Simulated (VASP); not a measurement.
VASP runs on Hf$_{2}$Si (space group I4/mcm) share one base input (LDA (Ceperley-Alder, Perdew-Zunger), plane waves, VASP's LDA PAW potentials (set 64)) and change the settings named in each case.

INCAR:
```
SYSTEM = Hf2Si
PREC = Accurate
ENCUT = 300
EDIFF = 1E-6
NELM = 100
ALGO = Normal
LREAL = .FALSE.
LASPH = .TRUE.
ISMEAR = -1
SIGMA = 0.05
LMAXMIX = 6
LWAVE = .FALSE.
LCHARG = .FALSE.
ISIF = 2
```

POSCAR:
```
Hf2Si
1
   -3.2638860000     3.2638860000     2.5737850000
    3.2638860000    -3.2638860000     2.5737850000
    3.2638860000     3.2638860000    -2.5737850000
Hf Si
4 2
Direct
  0.8435100000   0.6564900000   0.5000000000
  0.1564900000   0.3435100000   0.5000000000
  0.6564900000   0.1564900000   0.8129800000
  0.3435100000   0.8435100000   0.1870200000
  0.7500000000   0.7500000000   0.0000000000
  0.2500000000   0.2500000000   0.0000000000
```

**KPOINTS**
```
Automatic
0
Gamma
 6 6 6
```

POTCAR, in this order: Hf_pv Si (LDA.64 set). Program: vasp_std.

```csv
change,E(σ→0) (eV/atom),pressure (GPa),largest force (eV/Å),−TS (eV)
base run,-9.9021,-4.93,0.009,-0.0172
"GGA = PS, POTCAR Hf_pv Si (PBE.64 set)",-9.7139,-1.41,0.017,-0.0177
"GGA_COMPAT = .FALSE., LNONCOLLINEAR = .TRUE., LSORBIT = .TRUE., MAGMOM = 0.0 0.0 0.0 0.0 0.0 0.0 0.0 0.0 0.0 0.0 0.0 0.0 0.0 0.0 0.0 0.0 0.0 0.0, program vasp_ncl",-10.3679,[?],[?],[?]
KPOINTS 2×2×2 Γ-centred mesh,-9.8415,-5.30,0.068,-0.0454
```

Problem. What belongs in the gaps?

Solution. 
- GGA_COMPAT = .FALSE., LNONCOLLINEAR = .TRUE., LSORBIT = .TRUE., MAGMOM = 0.0 0.0 0.0 0.0 0.0 0.0 0.0 0.0 0.0 0.0 0.0 0.0 0.0 0.0 0.0 0.0 0.0 0.0, program vasp_ncl, pressure (GPa): -5.08
- GGA_COMPAT = .FALSE., LNONCOLLINEAR = .TRUE., LSORBIT = .TRUE., MAGMOM = 0.0 0.0 0.0 0.0 0.0 0.0 0.0 0.0 0.0 0.0 0.0 0.0 0.0 0.0 0.0 0.0 0.0 0.0, program vasp_ncl, largest force (eV/Å): 0.014
- GGA_COMPAT = .FALSE., LNONCOLLINEAR = .TRUE., LSORBIT = .TRUE., MAGMOM = 0.0 0.0 0.0 0.0 0.0 0.0 0.0 0.0 0.0 0.0 0.0 0.0 0.0 0.0 0.0 0.0 0.0 0.0, program vasp_ncl, −TS (eV): -0.0173

Energies of different potentials or functionals have different zeros.  Unless said otherwise, spin-orbit coupling is left out, though it shifts the bands of the heavy elements here. At 300 eV the pressure can carry a Pulay error.

Left out are runs that ran out of time, are held back, or changed the cell or the kind of run, fixed moments of cells without a moment, rows past the twelfth, gaps on odd meshes, pressures of charged cells and columns that move by less than the noise.

The structure comes from a computed database's Hf2Si entry (I4/mcm); how it stands against other phases isn't given here. The cell was not relaxed at this level, its lattice was scaled by up to 2.5 %.
